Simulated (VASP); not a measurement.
Elastic constants (GPa) of a crystal from LDA (Ceperley-Alder, Perdew-Zunger), VASP's LDA PAW potentials (set 64) run with VASP 6.6.1:

|  | xx | yy | zz | yz | xz | xy |
|---|---|---|---|---|---|---|
| xx | 115.7 | 112.6 | 112.6 | 0.0 | 0.0 | 0.0 |
| yy | 112.6 | 115.7 | 112.6 | 0.0 | 0.0 | 0.0 |
| zz | 112.6 | 112.6 | 115.7 | 0.0 | 0.0 | 0.0 |
| yz | 0.0 | 0.0 | 0.0 | 12.9 | 0.0 | 0.0 |
| xz | 0.0 | 0.0 | 0.0 | 0.0 | 12.9 | 0.0 |
| xy | 0.0 | 0.0 | 0.0 | 0.0 | 0.0 | 12.9 |

Finite-difference elastic constants of metals are sensitive to mesh and smearing; shear constants can be off by tens of GPa.

### Question
Work out the Voigt, Reuss and Hill moduli, Young's modulus and Poisson's ratio.

### Answer
All eigenvalues are positive (smallest 3.1 GPa), so the crystal is stable. K_V = (C11+C22+C33+2(C12+C13+C23))/9 = (347.1 + 2×337.8)/9 = 113.6 GPa; G_V = (347.1 − 337.8 + 3×38.7)/15 = 8.4 GPa. From the compliances, K_R = 113.6 GPa and G_R = 3.3 GPa. Hill: K = 113.6 GPa, G = 5.8 GPa, E = 9KG/(3K+G) = 17.2 GPa, ν = (3K−2G)/(2(3K+G)) = 0.475. K/G = 19.52, above Pugh's 1.75; universal anisotropy A^U = 7.73.

### Question
With a density of 7.57 g/cm³, what are the mean sound speeds?

### Answer
v_l = √((K+4G/3)/ρ) = 4.00 km/s and v_t = √(G/ρ) = 0.88 km/s. The crystal is Cu$_{2}$Se (space group Fm-3m), cubic.

The structure comes from a computed database's Cu2Se entry (Fm-3m); how it stands against other phases isn't given here. It was relaxed first, which changed the volume by -7 %.
